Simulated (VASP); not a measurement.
# FeCu (Fm-3m) in VASP: a series of runs

One crystal, FeCu, is run at these levels: PBE, RPBE; tasks: relaxation of cell and atoms.

All numbers are computed with VASP 6.6.1; they aren't measurements. Logs are shortened: lines on timing, memory, paths and dates and some standing lists are left out, and cuts for length are marked.

## 1. The crystal as given

Symmetry: Fm-3m, No. 225, cubic system. The conventional cell has a = 4.339 Å, b = 4.339 Å, c = 4.339 Å, α = 90.00°, β = 90.00°, γ = 90.00°. Fe (site symmetry m-3m) is surrounded by 6 Cu at 2.17 Å. Cu (site symmetry m-3m) has 6 Fe at 2.17 Å as nearest neighbours.

The cell was built by a generator and needn't be a form met in nature.

## 2. Relaxation of cell and atoms, PBE, collinear spin, ferromagnetic start

INCAR

```
ALGO = Normal
EDIFF = 1E-6
EDIFFG = -0.02
ENCUT = 600
GGA = PE
IBRION = 2
ISIF = 3
ISMEAR = 1
ISPIN = 2
LASPH = T
LCHARG = F
LMAXMIX = 4
LORBIT = 11
LREAL = F
LWAVE = F
MAGMOM = 3 0.6
NELM = 120
NSW = 60
PREC = Accurate
SIGMA = 0.2
```

KPOINTS

```
k-points
0
Gamma
  11 11 11
```

POSCAR

```
FeCu
1.0
    0.0000000000      2.1696575300      2.1696575300
    2.1696575300      0.0000000000      2.1696575300
    2.1696575300      2.1696575300      0.0000000000
Fe Cu
1 1
Direct
    0.5000000000      0.5000000000      0.5000000000
    0.0000000000      0.0000000000      0.0000000000
```

Potentials or basis: VASP PAW PBE potentials, release 64 (Fe, Cu).

On the command line:

```console
$ cat potpaw_PBE.64/Fe/POTCAR potpaw_PBE.64/Cu/POTCAR > POTCAR
$ mpirun -np 1 vasp_std > vasp.out
```

OUTCAR:

```text
EDIFF = 1E-6
   EDIFFG = -0.02
   ENCUT = 600
   GGA = PE
   IBRION = 2
   ISIF = 3
   ISMEAR = 1
   ISPIN = 2
   LASPH = T
   LORBIT = 11
   LREAL = F
   NELM = 120
   NSW = 60
   PREC = Accurate

 ion  position               nearest neighbor table
   1  0.500  0.500  0.500-   2 2.17   2 2.17   2 2.17   2 2.17   2 2.17   2 2.17
   2  0.000  0.000  0.000-   1 2.17   1 2.17   1 2.17   1 2.17   1 2.17   1 2.17

  LATTYP: Found a face centered cubic cell.
 ALAT       =     4.3393150600

  Lattice vectors:

 A1 = (   0.0000000000,   2.1696575300,   2.1696575300)
 A2 = (   2.1696575300,   0.0000000000,   2.1696575300)
 A3 = (   2.1696575300,   2.1696575300,   0.0000000000)

Analysis of symmetry for initial positions (statically):
=====================================================================
 Subroutine PRICEL returns:
 Original cell was already a primitive cell.

 Routine SETGRP: Setting up the symmetry group for a
 face centered cubic supercell.

 Subroutine GETGRP returns: Found 48 space group operations
 (whereof 48 operations were pure point group operations)
 out of a pool of 48 trial point group operations.

The static configuration has the point symmetry O_h .

Analysis of symmetry for dynamics (positions and initial velocities):
=====================================================================
 Subroutine PRICEL returns:
 Original cell was already a primitive cell.

 Routine SETGRP: Setting up the symmetry group for a
 face centered cubic supercell.

 Subroutine GETGRP returns: Found 48 space group operations
 (whereof 48 operations were pure point group operations)
 out of a pool of 48 trial point group operations.

The dynamic configuration has the point symmetry O_h .

Analysis of structural, dynamic, and magnetic symmetry:
=====================================================================
 Subroutine PRICEL returns:
 Original cell was already a primitive cell.

 Routine SETGRP: Setting up the symmetry group for a
 face centered cubic supercell.

 Subroutine GETGRP returns: Found 48 space group operations
 (whereof 48 operations were pure point group operations)
 out of a pool of 48 trial point group operations.

The overall configuration has the point symmetry O_h .

 Subroutine INISYM returns: Found 48 space group operations
 (whereof 48 operations are pure point group operations),
 and found     1 'primitive' translations

----------------------------------------------------------------------------------------

                                     Primitive cell
[... 124 lines left out ...]
 Methfessel and Paxton  Order N= 1 SIGMA  =   0.20
  energy-cutoff  :      600.00
  volume of cell :       20.43
 maximum number of plane-waves:       701
 NGX is ok and might be reduce to    28
   NGX = 13   NGY = 13   NGZ = 13

--------------------------------------- Ionic step        1  -------------------------------------------

 number of electron      19.0000005 magnetization       2.6802342

 Free energy of the ion-electron system (eV)
  ---------------------------------------------------
  ext. energy  EPLUGINS =         0.00000000
  ---------------------------------------------------
  free energy    TOTEN  =        -9.03428672 eV

  energy without entropy =       -9.03431874  energy(sigma->0) =       -9.03429739

------------------------ aborting loop because EDIFF is reached ----------------------------------------

  FORCE on cell =-STRESS in cart. coord.  units (eV):
  Direction    XX          YY          ZZ          XY          YZ          ZX
  --------------------------------------------------------------------------------------
  -------------------------------------------------------------------------------------
  Total        9.7233759      9.7233759      9.7233759      0.0000000     -0.0000000      0.0000000
  in kB      762.6479329    762.6479329    762.6479329      0.0000000     -0.0000000      0.0000000
  external PRESSURE =     762.6479329 kB  Pullay stress =       0.0000000 kB
[... 23 lines left out ...]
--------------------------------------- Ionic step        2  -------------------------------------------

 number of electron      19.0000008 magnetization       3.1926083

 E-fermi :   2.7383     XC(G=0): -10.2125

 val. band max:        2.7355071572   @ k =   0.4545   0.2727   0.0909
 cond. band min:       2.7473129639   @ k =  -0.4545   0.3636   0.0909
 fundamental gap:      0.0118058067
 Fermi energy:         2.7382714495

 spin component 1

 k-point     1 :       0.0000    0.0000    0.0000
  band No.  band energies     occupation
      1      -3.7678      1.00000
      2      -0.7329      1.00000
      3      -0.7329      1.00000
      4      -0.7329      1.00000
      5      -0.6926      1.00000
      6      -0.6926      1.00000
      7       0.8093      1.00000
      8       0.8093      1.00000
      9       0.8093      1.00000
     10       1.5087      1.00000
     11       1.5087      1.00000
     12      10.5790      0.00000
[... 924 lines left out ...]
--------------------------------------- Ionic step        4  -------------------------------------------

 number of electron      18.9999996 magnetization       2.9792917

 Free energy of the ion-electron system (eV)
  ---------------------------------------------------
  ext. energy  EPLUGINS =         0.00000000
  ---------------------------------------------------
  free energy    TOTEN  =       -10.41825944 eV

  energy without entropy =      -10.42015321  energy(sigma->0) =      -10.41889070

 E-fermi :   5.1006     XC(G=0): -11.7427

 val. band max:        5.0573480055   @ k =   0.4545   0.1818   0.0909
 cond. band min:       5.1127581003   @ k =   0.2727   0.0000   0.0000
 fundamental gap:      0.0554100947
 Fermi energy:         5.1006253595

 spin component 1

 k-point     1 :       0.0000    0.0000    0.0000
  band No.  band energies     occupation
      1      -2.9324      1.00000
      2       0.7611      1.00000
      3       0.7611      1.00000
      4       0.9318      1.00000
      5       0.9318      1.00000
      6       0.9318      1.00000
      7       3.3701      1.00000
      8       3.3701      1.00000
      9       3.3701      1.00000
     10       4.3538      1.00000
     11       4.3538      1.00000
     12      15.1629      0.00000
[... 882 lines left out ...]
  FREE ENERGIE OF THE ION-ELECTRON SYSTEM (eV)
  ---------------------------------------------------
  free  energy   TOTEN  =       -10.4182594356 eV

  energy  without entropy=      -10.4201532138  energy(sigma->0) =      -10.41889070

 reached required accuracy - stopping structural energy minimisation

 total charge

# of ion       s       p       d       tot
------------------------------------------
    1        0.419   0.360   6.133   6.911
    2        0.538   0.378   9.132  10.049
--------------------------------------------------
tot          0.957   0.737  15.265  16.960

 magnetization (x)

# of ion       s       p       d       tot
------------------------------------------
    1        0.023  -0.010   2.866   2.878
    2       -0.042  -0.046   0.214   0.126
--------------------------------------------------
tot         -0.019  -0.057   3.080   3.004
```

Run time: 3.4 min. Hardware: 1 thread of Intel Xeon Platinum 8488C (Sapphire Rapids), shared host; peak memory 0.21 GiB.

Results:

* Free energy: -10.4183 eV
* Relaxed volume: 14.14 Å³/atom
* Relaxed cell: a = 3.420 Å, b = 3.420 Å, c = 3.420 Å, α = 60.00°, β = 60.00°, γ = 60.00°
* Space group after relaxing (to 0.05 Å): Fm-3m (No. 225)
* Energy gained by relaxing: 692.0 meV/atom
* Ionic steps: 4
* Pressure after relaxing: -0.1 GPa
* Band gap on the k mesh: none (metal or under the smearing width)
* Net moment: 2.98 μB per cell
* Site moments: Fe +2.88; Cu +0.13 μB
* Valence electrons inside the program's atomic spheres: Fe 6.91; Cu 10.05

Step by step:
| step | energy change (eV) | largest force (eV/Å) | pressure (GPa) | volume (Å³) |
| --- | --- | --- | --- | --- |
| 1 | 0.0000 | 0.0000 | 76.26 | 20.43 |
| 2 | -0.6925 | 0.0000 | -16.06 | 38.43 |
| 3 | -1.3831 | 0.0000 | -1.37 | 28.50 |
| 4 | -1.3840 | 0.0000 | -0.12 | 28.28 |

Final structure:
```cif
data_structure
_symmetry_space_group_name_H-M 'P 1'
_symmetry_Int_Tables_number 1
_cell_length_a 3.4198
_cell_length_b 3.4198
_cell_length_c 3.4198
_cell_angle_alpha 60.000
_cell_angle_beta 60.000
_cell_angle_gamma 60.000
_cell_volume 28.28
loop_
_atom_site_label
_atom_site_type_symbol
_atom_site_fract_x
_atom_site_fract_y
_atom_site_fract_z
_atom_site_occupancy
Fe1 Fe 0.50000 0.50000 0.50000 1
Cu1 Cu 0.00000 0.00000 0.00000 1
```

Caveat: the volume moved by over 15 % at a fixed basis, so the end points are rough.

## 3. Relaxation of cell and atoms, RPBE, collinear spin, ferromagnetic start

INCAR

```
SYSTEM = FeCu
ALGO     = Normal         ! electronic algorithm
EDIFF    = 1E-7           ! SCF threshold, eV
EDIFFG   = -0.01          ! ionic threshold
ENCUT    = 600            ! plane-wave cutoff, eV
GGA      = RP             ! functional
IBRION   = 2              ! ionic algorithm
ISIF     = 3              ! what is computed and relaxed
ISMEAR   = 1              ! smearing method
ISPIN    = 2              ! spin polarisation
LASPH    = .True.         ! aspherical terms in the spheres
LCHARG   = .False.        ! write CHGCAR
LMAXMIX  = 4              ! l up to which the mixer works
LORBIT   = 11             ! projections on sites
LREAL    = .False.        ! projectors in reciprocal space
LWAVE    = .False.        ! write WAVECAR
MAGMOM   = 3 0.6          ! initial moments
NELM     = 100            ! most SCF steps
NSW      = 60             ! ionic steps
PREC     = Accurate       ! precision mode
SIGMA    = 0.2            ! smearing width, eV
```

KPOINTS

```
k-points
0
Gamma
  11 11 11
  0 0 0
```

POSCAR is that of step 2.

Potentials or basis: VASP PAW PBE potentials, release 64 (Fe, Cu).

On the command line:

```console
$ cat potpaw_PBE.64/Fe/POTCAR potpaw_PBE.64/Cu/POTCAR > POTCAR
$ mpirun -np 1 vasp_std > vasp.out
```

OUTCAR:

```text
SYSTEM = FeCu
   EDIFF = 1E-7
   EDIFFG = -0.01
   ENCUT = 600
   GGA = RP
   IBRION = 2
   ISIF = 3
   ISMEAR = 1
   ISPIN = 2
   LASPH = .True.
   LORBIT = 11
   LREAL = .False.
   NELM = 100
   NSW = 60
   PREC = Accurate

 ion  position               nearest neighbor table
   1  0.500  0.500  0.500-   2 2.17   2 2.17   2 2.17   2 2.17   2 2.17   2 2.17
   2  0.000  0.000  0.000-   1 2.17   1 2.17   1 2.17   1 2.17   1 2.17   1 2.17

  LATTYP: Found a face centered cubic cell.
 ALAT       =     4.3393150600

  Lattice vectors:

 A1 = (   0.0000000000,   2.1696575300,   2.1696575300)
 A2 = (   2.1696575300,   0.0000000000,   2.1696575300)
 A3 = (   2.1696575300,   2.1696575300,   0.0000000000)

Analysis of symmetry for initial positions (statically):
=====================================================================
 Subroutine PRICEL returns:
 Original cell was already a primitive cell.

 Routine SETGRP: Setting up the symmetry group for a
 face centered cubic supercell.

 Subroutine GETGRP returns: Found 48 space group operations
 (whereof 48 operations were pure point group operations)
 out of a pool of 48 trial point group operations.

The static configuration has the point symmetry O_h .

Analysis of symmetry for dynamics (positions and initial velocities):
[... 1162 lines left out ...]

[... ionic steps 4 to 12 ...]

--------------------------------------- Ionic step       13  -------------------------------------------

 number of electron      18.9999991 magnetization       3.0311414

------------------------ aborting loop because EDIFF is reached ----------------------------------------
[... 67 lines left out ...]
--------------------------------------- Ionic step       15  -------------------------------------------

 number of electron      18.9999991 magnetization       3.0310968

 Free energy of the ion-electron system (eV)
  ---------------------------------------------------
  ext. energy  EPLUGINS =         0.00000000
  ---------------------------------------------------
  free energy    TOTEN  =        -9.56540916 eV

  energy without entropy =       -9.56543272  energy(sigma->0) =       -9.56541701

 E-fermi :   4.9349     XC(G=0): -11.4337

 val. band max:        4.9329370461   @ k =   0.4545   0.1818   0.0909
 cond. band min:       4.9704441202   @ k =  -0.3636   0.2727   0.0909
 fundamental gap:      0.0375070740
 Fermi energy:         4.9348530593

 spin component 1

 k-point     1 :       0.0000    0.0000    0.0000
  band No.  band energies     occupation
      1      -2.8922      1.00000
      2       0.7068      1.00000
      3       0.7068      1.00000
      4       0.8400      1.00000
      5       0.8400      1.00000
      6       0.8400      1.00000
      7       3.1136      1.00000
      8       3.1136      1.00000
      9       3.1136      1.00000
     10       4.0701      1.00000
     11       4.0701      1.00000
     12      14.7389      0.00000
[... 882 lines left out ...]
  FREE ENERGIE OF THE ION-ELECTRON SYSTEM (eV)
  ---------------------------------------------------
  free  energy   TOTEN  =        -9.5654091583 eV

  energy  without entropy=       -9.5654327162  energy(sigma->0) =       -9.56541701

 reached required accuracy - stopping structural energy minimisation

 total charge

# of ion       s       p       d       tot
------------------------------------------
    1        0.409   0.340   6.103   6.853
    2        0.520   0.355   9.129  10.004
--------------------------------------------------
tot          0.930   0.696  15.232  16.857

 magnetization (x)

# of ion       s       p       d       tot
------------------------------------------
    1        0.026  -0.010   2.927   2.943
    2       -0.043  -0.047   0.210   0.119
--------------------------------------------------
tot         -0.017  -0.057   3.137   3.062
```

OSZICAR:

```text
N       E                     dE             d eps       ncg     rms          rms(c)
DAV:   1     0.105604866072E+03    0.10560E+03   -0.99002E+03  3616   0.226E+03
DAV:   2    -0.602787931695E+01   -0.11163E+03   -0.10488E+03  3360   0.297E+02
DAV:   3    -0.924082203230E+01   -0.32129E+01   -0.31077E+01  3969   0.749E+01
[... 114 lines left out ...]
DAV:   2    -0.956540871183E+01    0.26969E-07   -0.17946E-07  1680   0.182E-02
  14 F= -.95654087E+01 E0= -.95654169E+01  d E =-.427779E-06  mag=     3.0311
       N       E                     dE             d eps       ncg     rms          rms(c)
DAV:   1    -0.956540921865E+01   -0.47986E-06   -0.11705E-06  3367   0.344E-02    0.230E-03
DAV:   2    -0.956540915833E+01    0.60320E-07   -0.73677E-07  2976   0.360E-02
  15 F= -.95654092E+01 E0= -.95654170E+01  d E =-.874283E-06  mag=     3.0311
```

CONTCAR:

```text
FeCu
   1.00000000000000
    -0.0000000000000000    2.4480769987440998    2.4480769987440998
     2.4480769987440998   -0.0000000000000000    2.4480769987440998
     2.4480769987440998    2.4480769987440998    0.0000000000000000
  Fe              Cu
     1     1
Direct
     0.5000000000000000    0.5000000000000000    0.5000000000000000
     0.0000000000000000    0.0000000000000000    0.0000000000000000

  0.00000000E+00  0.00000000E+00  0.00000000E+00
  0.00000000E+00  0.00000000E+00  0.00000000E+00
```

It took 4.6 min on 1 thread of Intel Xeon Platinum 8488C (Sapphire Rapids), shared host; peak memory 0.2 GiB.

What came out:

| Item | Value |
| --- | --- |
| Free energy | -9.5654 eV |
| Relaxed volume | 14.67 Å³/atom |
| Relaxed cell | a = 3.462 Å, b = 3.462 Å, c = 3.462 Å, α = 60.00°, β = 60.00°, γ = 60.00° |
| Space group after relaxing (to 0.05 Å) | Fm-3m (No. 225) |
| Energy gained by relaxing | 828.2 meV/atom |
| Ionic steps | 15 |
| Pressure after relaxing | 0.1 GPa |
| Band gap on the k mesh | none (metal or under the smearing width) |
| Net moment | 3.03 μB per cell |
| Site moments | Fe +2.94; Cu +0.12 μB |
| Valence electrons inside the program's atomic spheres | Fe 6.85; Cu 10.00 |

Step by step:
```tsv
step	energy change (eV)	largest force (eV/Å)	pressure (GPa)	volume (Å³)
1	0.0000	0.0000	83.19	20.43
2	-0.9921	0.0000	-13.89	40.46
3	-1.6563	0.0000	-0.48	29.55
4	-1.6565	0.0000	0.18	29.34
5	-1.6565	0.0000	0.13	29.34
6	-1.6565	0.0000	0.18	29.34
7	-1.6565	0.0000	0.16	29.34
8	-1.6565	0.0000	0.17	29.34
9	-1.6565	0.0000	0.17	29.34
10	-1.6565	0.0000	0.17	29.34
11	-1.6565	0.0000	0.17	29.34
12	-1.6565	0.0000	0.16	29.34
13	-1.6565	0.0000	0.15	29.34
14	-1.6565	0.0000	0.12	29.34
15	-1.6565	0.0000	0.05	29.34
```

Final structure:
```
Fe Cu
1.0
     0.00000    2.44808    2.44808
     2.44808    0.00000    2.44808
     2.44808    2.44808    0.00000
Fe Cu
1 1
Direct
  0.50000 0.50000 0.50000
  0.00000 0.00000 0.00000
```

Levels at points of the mesh, in eV from the Fermi level:
Spin up:
```
           k point  band 9  band 10  band 11  band 12  band 13  band 14
(0.00, 0.00, 0.00)   -1.82    -0.86    -0.86     9.80     9.80     9.80
```
Spin down:
| k point | band 6 | band 7 | band 8 | band 9 | band 10 | band 11 |
| --- | --- | --- | --- | --- | --- | --- |
| (0.00, 0.00, 0.00) | -3.26 | 0.83 | 0.83 | 0.83 | 0.87 | 0.87 |

Caveat: the volume moved by over 15 % at a fixed basis, so the end points are rough; the PAW data sets were made with another functional, which shifts forces and pressure a little.

## 4. For comparison

An earlier run on the cell as given: functional PBE; potentials or basis VASP PAW PBE potentials, release 64 (Fe, Cu); cutoff 520 eV; k mesh 11 × 11 × 11; occupations fermi-dirac, width 0.05 eV; collinear spin, ferromagnetic start; starting moments [3.0, 0.6] μB.

* Pressure: 76.3 GPa
* Band gap on the k mesh: none (metal or under the smearing width)
* Net moment: 2.68 μB per cell
* Site moments: Fe +2.46; Cu +0.20 μB
* Valence electrons inside the program's atomic spheres: Fe 7.56; Cu 10.50

## 5. Summary

```tsv
task	level	cell	cutoff (eV)	smearing	gap on the mesh (eV)	pressure (GPa)	moment (μB)	relaxed volume (Å³/atom)
relaxation of cell and atoms	PBE	relaxed	600	methfessel-paxton 0.2 eV	none	-0.1	2.98	14.14
relaxation of cell and atoms	RPBE	relaxed	600	methfessel-paxton 0.2 eV	none	0.1	3.03	14.67
single point	PBE	as given	520	fermi-dirac 0.05 eV	none	76.3	2.68	-
```

Alike in all rows: potentials or basis VASP PAW PBE potentials, release 64 (Fe, Cu); spin collinear, ferromagnetic start; k mesh 11 × 11 × 11.

Caveats: the volume moved by over 15 % at a fixed basis, so the end points are rough (some runs); the PAW data sets were made with another functional, which shifts forces and pressure a little (some runs); the pressure on the cell as given is tens of GPa (some runs).

Total energies depend on the potentials used, so only differences within one code and one set of settings carry meaning.
